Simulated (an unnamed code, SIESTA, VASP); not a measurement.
**CoSi₂ (P1, 3 atoms in the cell) computed with different codes at matched settings**

Self-consistent single point, at a second geometry (atoms moved at random). First geometry:

```xyz
3
Lattice="0.0000 2.6800 2.6800 2.6800 0.0000 2.6800 2.6800 2.6800 0.0000" Properties=species:S:1:pos:R:3 pbc="T T T"
Co     0.0000     0.0000     0.0000
Si     1.3400     1.3400     1.3400
Si     4.0200     4.0200     4.0200
```

Second geometry:
```xyz
3
Lattice="0.0000 2.6800 2.6800 2.6800 0.0000 2.6800 2.6800 2.6800 0.0000" Properties=species:S:1:pos:R:3 pbc="T T T"
Co    -0.0039     0.0297    -0.0579
Si     1.3870     1.3476     1.3172
Si     3.9768     3.9828     4.1007
```

Shared settings, as the unnamed code writes them: kpoints.mp_grid.grid = 14 14 14; scf.occupations.method = gaussian; scf.occupations.width = 0.272 eV. Potentials and cutoffs stand in the table.

| code | model | ΔF from the first geometry (meV/atom) | pressure (GPa) | largest force (eV/Å) | cutoff |
|---|---|---|---|---|---|
| unnamed code | PBE, default PAW files | 40.4 | 1.69 | 1.454 | 420 eV |
| SIESTA | GGA PBE, numerical atomic orbitals DZP, PseudoDojo PBE standard norm-conserving potentials (rewritten from UPF to PSML) | 41.9 | 0.63 | 1.506 | grid 400 Ry |
| VASP | PBE, VASP's PBE PAW potentials (set 64) | 40.3 | 1.38 | 1.453 | 300 eV |

Size of the force on each atom (eV/Å): Sizes of forces hide their directions.

```tsv
code	Co1	Si2	Si3
unnamed code	1.301	0.540	1.454
SIESTA	1.339	0.555	1.506
VASP	1.310	0.537	1.453
```

On the unnamed code's run: spin polarisation is off.

The spread over the programs that give each value: ΔF from the first geometry within 1.6 meV/atom; pressure within 1.06 GPa; largest force within 0.053 eV/Å.

SIESTA uses small atom-centred bases, whose incompleteness enters pressures, forces and empty levels differently from a plane-wave cutoff. The unnamed code's pressure is given at a fixed set of plane waves, as the other plane-wave codes print theirs; with its correction for the finite basis it is 1.76 GPa.

VASP's run is marked for a possible Pulay error in its stress at this cutoff; no cutoff test was made.

The starting cell has typed, rounded lattice constants, without a prior relaxation at this level. For this run, on top of that: atoms moved at random.

Keys are those of the unnamed code.
